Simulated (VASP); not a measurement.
OSZICAR of a VASP run on EuO (rock salt):

File OSZICAR:
```
       N       E                     dE             d eps       ncg     rms          rms(c)
DAV:   1     0.912482046272E+02    0.91248E+02   -0.62307E+03  1106   0.121E+03
DAV:   2    -0.712665917089E+01   -0.98375E+02   -0.92910E+02  1541   0.329E+02
DAV:   3    -0.150440977978E+02   -0.79174E+01   -0.78255E+01  1641   0.961E+01
DAV:   4    -0.151499505503E+02   -0.10585E+00   -0.10568E+00  1678   0.980E+00
DAV:   5    -0.151506650454E+02   -0.71450E-03   -0.71416E-03  1552   0.623E-01    0.176E+01
DAV:   6    -0.132831781687E+02    0.18675E+01   -0.12853E+01  1651   0.305E+01    0.176E+01
DAV:   7    -0.132000998564E+02    0.83078E-01   -0.50098E-01  1578   0.691E+00    0.105E+01
DAV:   8    -0.132115526646E+02   -0.11453E-01   -0.77324E-02  1611   0.373E+00    0.475E-01
DAV:   9    -0.132114351928E+02    0.11747E-03   -0.27001E-03  1303   0.494E-01    0.129E-01
DAV:  10    -0.132118126717E+02   -0.37748E-03   -0.61323E-04  1496   0.275E-01    0.702E-02
DAV:  11    -0.132118203677E+02   -0.76959E-05   -0.23263E-05  1637   0.610E-02    0.205E-02
DAV:  12    -0.132118236099E+02   -0.32423E-05   -0.67638E-06  1148   0.249E-02    0.129E-03
DAV:  13    -0.132118237426E+02   -0.13269E-06   -0.21439E-07  1502   0.471E-03    0.130E-03
DAV:  14    -0.132118238181E+02   -0.75448E-07   -0.32219E-08   673   0.169E-03
   1 F= -.13820336E+02 E0= -.13820336E+02  d E =0.000000E+00
```

Q: Which electronic solver shows in the log?

A: It is blocked Davidson (ALGO = Normal, or the opening steps of other solvers). The INCAR had ALGO = Normal.

Q: Can the final energy be trusted as converged?

A: Self-consistency was reached. It stopped with EDIFF = 1E-7, NELM = 100 (PBE GGA with D3 dispersion (Becke-Johnson damping), plane waves, VASP's PBE PAW potentials (set 64)). The 4f electrons are frozen in the core of the lanthanide potential, so 4f levels, which can set the real gap, and their magnetism are missing.

The compound is EuO in the rock salt structure. It was relaxed first, which changed the volume by -12 %.
